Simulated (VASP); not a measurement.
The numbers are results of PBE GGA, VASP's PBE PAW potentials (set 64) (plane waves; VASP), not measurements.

VASP input:

### INCAR
```
# general
SYSTEM  = SnTe
PREC    = Accurate
ENCUT   = 400
LREAL   = F
LASPH   = T

# electronic loop
EDIFF   = 1E-6
NELM    = 100
ALGO    = Normal
LMAXMIX = 4

# smearing
ISMEAR  = 0
SIGMA   = 0.05

# functional
GGA     = PE

# ions
ISIF    = 2

# output
LWAVE   = F
LCHARG  = F
```

POSCAR:
```
SnTe
1
    0.0000000000     3.1600000000     3.1600000000
    3.1600000000     0.0000000000     3.1600000000
    3.1600000000     3.1600000000     0.0000000000
Sn Te
1 1
Direct
  0.0000000000   0.0000000000   0.0000000000
  0.5000000000   0.5000000000   0.5000000000
```

**KPOINTS**
```
Automatic mesh
0
Gamma
1 1 1
0 0 0
```

POTCAR, in this order: Sn_d Te (PBE.64 set). Program: vasp_std.

Output

### OSZICAR
```
       N       E                     dE             d eps       ncg     rms          rms(c)
DAV:   1     0.135829443903E+03    0.13583E+03   -0.82227E+03    28   0.140E+03
DAV:   2     0.970273597014E+01   -0.12613E+03   -0.12360E+03    28   0.328E+02
DAV:   3    -0.117158736021E+01   -0.10874E+02   -0.10862E+02    40   0.985E+01
DAV:   4    -0.139490292638E+01   -0.22332E+00   -0.22325E+00    34   0.164E+01
DAV:   5    -0.140332782831E+01   -0.84249E-02   -0.84248E-02    40   0.288E+00    0.162E+01
DAV:   6    -0.775894467857E+00    0.62743E+00   -0.20241E+00    28   0.607E+00    0.114E+01
DAV:   7    -0.819372558573E+00   -0.43478E-01   -0.39819E-01    28   0.363E+00    0.307E+00
DAV:   8    -0.830624225388E+00   -0.11252E-01   -0.26487E-02    28   0.920E-01    0.177E+00
DAV:   9    -0.857117398968E+00   -0.26493E-01   -0.23616E-02    28   0.121E+00    0.633E-01
DAV:  10    -0.857217613040E+00   -0.10021E-03   -0.25636E-04    36   0.164E-01    0.387E-01
DAV:  11    -0.857483955526E+00   -0.26634E-03   -0.29283E-04    28   0.187E-01    0.193E-01
DAV:  12    -0.857491675340E+00   -0.77198E-05   -0.14517E-05    40   0.292E-02    0.781E-02
DAV:  13    -0.857494398466E+00   -0.27231E-05   -0.26555E-06    22   0.194E-02    0.215E-02
DAV:  14    -0.857494307270E+00    0.91196E-07   -0.17749E-07    14   0.254E-03
   1 F= -.85749431E+00 E0= -.85749431E+00  d E =-.174332E-13
```

File OUTCAR:
```
------------------------ aborting loop because EDIFF is reached ----------------------------------------
  FORCE on cell =-STRESS in cart. coord.  units (eV):
  Direction    XX          YY          ZZ          XY          YZ          ZX
  --------------------------------------------------------------------------------------
  Total       14.0976076     14.0976076     14.0976076     -0.0000000     -0.0000000     -0.0000000
  in kB      357.9025217    357.9025217    357.9025217     -0.0000000     -0.0000000     -0.0000000
  external PRESSURE =     357.9025217 kB  Pullay stress =       0.0000000 kB
  volume of cell :       63.11
      direct lattice vectors                 reciprocal lattice vectors
     0.000000000  3.160000000  3.160000000    -0.158227848  0.158227848  0.158227848
     3.160000000  0.000000000  3.160000000     0.158227848 -0.158227848  0.158227848
     3.160000000  3.160000000  0.000000000     0.158227848  0.158227848 -0.158227848
 POSITION                                       TOTAL-FORCE (eV/Angst)
 -----------------------------------------------------------------------------------
      0.00000      0.00000      0.00000        -0.000000      0.000000      0.000000
      3.16000      3.16000      3.16000         0.000000     -0.000000     -0.000000
 -----------------------------------------------------------------------------------
    total drift:                               -0.000000      0.000000      0.000000
  FREE ENERGIE OF THE ION-ELECTRON SYSTEM (eV)
  ---------------------------------------------------
  free  energy   TOTEN  =        -0.8574943073 eV

  energy  without entropy=       -0.8574943073  energy(sigma->0) =       -0.85749431
```
(Selected blocks of OUTCAR.)

The compound is SnTe in the rock salt structure, which distorts at low temperature. The cell was not relaxed at this level. The k-mesh is coarse (spacing up to 1.72 per Å, 2π included), with Γ as its only point, which is far too few for a two-atom cell. The total energy and the large pressure are therefore artefacts of the mesh, not properties of SnTe at this level.
